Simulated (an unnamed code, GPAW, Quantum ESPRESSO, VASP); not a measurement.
# Code comparison for Ga₂HgTe₄ (I-4, 7 atoms in the cell)

Self-consistent single point.

```
Ga2HgTe4
1.0
   -3.10161     3.10161     5.95895
    3.10161    -3.10161     5.95895
    3.10161     3.10161    -5.95895
Ga Hg Te
2 1 4
Cartesian
  0.00000   0.00000   5.95895
  3.10161   0.00000   2.97948
  0.00000   0.00000   0.00000
 -1.39740   1.52444   4.31655
  1.52444   1.39740   7.60136
  4.49901   1.57717  -1.64241
  1.57717   1.70421   1.64241
```

Shared settings, as the unnamed code writes them: kpoints.mp_grid.grid = 3 3 3; scf.occupations.method = fermi_dirac; scf.occupations.width = 0.01 eV. Potentials and cutoffs stand in the table.

```csv
code,model,pressure (GPa),largest force (eV/Å),gap on the mesh (eV),cutoff
Quantum ESPRESSO,"LDA (PZ), GBRV 1.5 ultrasoft (LDA) pseudopotentials",-2.23,0.051,0.576,50 Ry
unnamed code,"LDA (PW92), PAW files made with PBE",-2.38,0.081,0.590,default
GPAW,"LDA (Perdew-Wang 92), GPAW PAW datasets LDA (gpaw-data 1.0.1)",-2.42,0.084,0.627,600 eV
VASP,"LDA (PZ), VASP's LDA PAW potentials (set 64)",-2.29,0.059,0.600,300 eV
```

Gaps are read on the mesh.

On the unnamed code's run: spin-orbit coupling is off.

The spread over the programs that give each value: pressure within 0.19 GPa; largest force within 0.033 eV/Å; gap on the mesh within 0.051 eV.

The unnamed code's pressure is given at a fixed set of plane waves, as the other plane-wave codes print theirs; with its correction for the finite basis it is -2.34 GPa. The same LDA comes in different parametrisations, which differ slightly.

VASP's run is marked for a possible Pulay error in its stress at this cutoff; no cutoff test was made.

The starting cell comes from a database of computed structures (which also holds hypothetical and non-ambient phases and stackings), without a prior relaxation at this level.

Left out of this page: CP2K and SIESTA (not drawn, or without a comparable value).

Keys are those of the unnamed code.
